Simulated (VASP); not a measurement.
H at a quarter monolayer on a four-layer 2×2 slab of Rh (fcc) (100), all atoms relaxed. The numbers are results of PBE GGA, VASP's PBE PAW potentials (set 64) (plane waves; VASP), not measurements. Run with PREC = Normal, EDIFF = 1E-5, 400 eV cut-off, 5×5×1 Γ-centred mesh, first-order Methfessel-Paxton smearing of 0.10 eV, potentials Rh H.

Adsorption energies count from the clean slab and half a H2 molecule; negative means bound. No zero-point terms.

| starting site | adsorption energy (eV) | Rh neighbours at the end | shortest bond to Rh (Å) | height above the top layer (Å) | change of the top face's work function (eV) |
|---|---|---|---|---|---|
| bridge | (withheld) | (withheld) | (withheld) | (withheld) | (withheld) |
| hollow | -0.56 | 4 | 2.00 | 0.62 | +0.07 |

Question: Some entries are withheld; supply them.

Answer: 
- bridge, adsorption energy (eV): -0.57
- bridge, Rh neighbours at the end: 2
- bridge, shortest bond to Rh (Å): 1.76
- bridge, height above the top layer (Å): 1.13
- bridge, change of the top face's work function (eV): +0.15

Symmetry held H at both starting sites, so neither is shown to be a minimum. The 0.01 eV between them is too little to rank them with these settings.

Runs of the series that failed, ran out of time, didn't relax or are held back are left out.
